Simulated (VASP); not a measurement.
A convergence study with VASP on GaN (wurtzite): one setting is varied, all else stays as given below, so the limit is that of these other settings. ε∞ is the independent-particle value.

```xyz
4
Lattice="1.5950 -2.7626 0.0000 1.5950 2.7626 0.0000 0.0000 0.0000 5.1900" Properties=species:S:1:pos:R:3 pbc="T T T"
Ga     1.5950    -0.9209     2.5950
Ga     1.5950     0.9209     0.0000
N      1.5950    -0.9209     4.5516
N      1.5950     0.9209     1.9566
```

Computed with PBE GGA, VASP's PBE PAW potentials (set 64) (plane waves; VASP). The tightest run used: 700 eV cut-off, 7×7×4 Γ-centred mesh, Gaussian smearing of 0.050 eV, potentials Ga_d N.

Problem. The settings run are NBANDS = 19; NBANDS = 20; NBANDS = 22; NBANDS = 26; NBANDS = 34; NBANDS = 50; NBANDS = 82; NBANDS = 146. From which on does the mean ε∞ stay within 0.3  of the tightest run?

Solution. From NBANDS = 26 on: it is off by 0.26 there and by no more than 0.3 in any finer run, while NBANDS = 22 is off by 0.95.
| setting | mean ε∞ | bands | difference judged () |
|---|---|---|---|
| NBANDS = 19 | 3.41 | 19 | 2.78 |
| NBANDS = 20 | 4.45 | 20 | 1.74 |
| NBANDS = 22 | 5.23 | 22 | 0.95 |
| NBANDS = 26 | 5.93 | 26 | 0.26 |
| NBANDS = 34 | 6.09 | 34 | 0.10 |
| NBANDS = 50 | 6.15 | 50 | 0.04 |
| NBANDS = 82 | 6.18 | 82 | 0.01 |
| NBANDS = 146 | 6.18 | 146 | 0.00 |

The compound is GaN in the wurtzite structure. The cell was not relaxed at this level.
